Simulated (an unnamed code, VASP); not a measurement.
# Mg2WO4: VASP beside the unnamed code

Contents of INCAR:

```
ALGO     = Normal         # electronic algorithm
EDIFF    = 1E-6           # SCF threshold, eV
ENCUT    = 520            # plane-wave cutoff, eV
GGA      = PE             # functional
ISIF     = 2              # what is computed and relaxed
ISMEAR   = 0              # smearing method
ISPIN    = 2              # spin polarisation
LASPH    = T              # aspherical terms in the spheres
LCHARG   = T              # write CHGCAR
LELF     = T              # ELF
LMAXMIX  = 4              # l up to which the mixer works
LORBIT   = 11             # projections on sites
LREAL    = F              # projectors in reciprocal space
LVHAR    = T            
LWAVE    = F              # write WAVECAR
MAGMOM   = 0 0 0 0 0 0 0  # initial moments
NBANDS   = 34             # bands
NELM     = 150            # most SCF steps
PREC     = Accurate       # precision mode
SIGMA    = 0.1            # smearing width, eV
```

The input KPOINTS:

```
k-points
0
Gamma
  4 4 4
```

Contents of POSCAR:

```
Mg2WO4
1.0
    0.0000000000      3.5525981000      3.5525981000
    3.5525981000      0.0000000000      3.5525981000
    3.5525981000      3.5525981000      0.0000000000
Mg W O
2 1 4
Direct
    0.0000000000      0.0000000000      0.0000000000
    0.7500000000      0.7500000000      0.7500000000
    0.5000000000      0.5000000000      0.5000000000
    0.3384424900      0.3384424900      0.3384424900
    0.3384424900      0.3384424900      0.9846725400
    0.3384424900      0.9846725400      0.3384424900
    0.9846725400      0.3384424900      0.3384424900
```

Input for the unnamed code:

```yaml
crystal:
  lattice:
    - [0.0, 3.5525981, 3.5525981]
    - [3.5525981, 0.0, 3.5525981]
    - [3.5525981, 3.5525981, 0.0]
  atoms:
    - { symbol: Mg, position: [0.0, 0.0, 0.0] }
    - { symbol: Mg, position: [0.75, 0.75, 0.75] }
    - { symbol: W, position: [0.5, 0.5, 0.5] }
    - { symbol: O, position: [0.33844249, 0.33844249, 0.33844249] }
    - { symbol: O, position: [0.33844249, 0.33844249, 0.98467254] }
    - { symbol: O, position: [0.33844249, 0.98467254, 0.33844249] }
    - { symbol: O, position: [0.98467254, 0.33844249, 0.33844249] }
basis:
  ecutwfc: 420
kpoints:
  mp_grid: { grid: [4, 4, 4] }
hamiltonian:
  xc: pbe
scf:
  occupations: { method: gaussian, width: 0.1 }
  lower_state_search: "off"
output:
  forces: true
  stress: true
  eigenvalues: true
  populations: true
magnetization:
  spin_polarized: true
```

Alike in both runs: task single point; functional PBE; k mesh 4 × 4 × 4; occupations gaussian, width 0.1 eV; collinear spin.

```csv
,VASP,unnamed code
version,VASP 6.6.1,unnamed code
potentials or method,"VASP PAW PBE potentials, release 64 (Mg, W_sv, O)","scalar-relativistic, plane waves, PAW"
plane-wave cutoff (eV),520,420
valence electrons in the cell,42,58
```

|  | VASP | unnamed code | unnamed code less VASP |
| --- | --- | --- | --- |
| gap on the k mesh at the Fermi level (eV) | none | none | - |
| pressure (GPa) | 17.3 | 16.9 | -0.41 |
| rms of the force components (eV/Å) | 5.520 | 5.613 | +0.0922 |
| net moment per atom (μB) | 0.00 | 0.00 | 0.000 |

Atom by atom the forces differ by 0.092 eV/Å (rms over components). A gap of «none» marks a metal or a gap that the smearing closes. The functional is the same, so the differences come from potentials, cutoffs and numerics. The two sets of potentials don't hold the same shells in valence. The unnamed code warned: «no_starting_moments».

Caveats: the k mesh is coarse (spacing up to 0.38 Å⁻¹), so the values aren't converged; so large a pressure means that the cell lies far from this level's equilibrium, or that cutoff or potentials fall short (VASP); forces of over 1 eV/Å show positions far from the minimum, so gaps and moduli don't describe the material at rest. The runs have no spin-orbit coupling, so splittings on W are missing.

How long it took:

|  | VASP | unnamed code |
| --- | --- | --- |
| wall time | not given | 6.5 s |
| run on | 1 core | 1 thread |
| processor | Intel Xeon Platinum 8259CL (Skylake/Cascade Lake) | Arm Neoverse V1 |
| launch command | `mpirun -np 1 vasp_std > vasp.out` | `dft run input.yaml --threads 1 --pin off --max-ram 2048MiB --backend cpu --events-out ev --progress --plain --runs-dir out` |

Each time is that of a single run on a host shared with other jobs, which can slow it. A run may also have computed things that aren't shown. The unnamed code was a development build. These times show the scale of the cost.
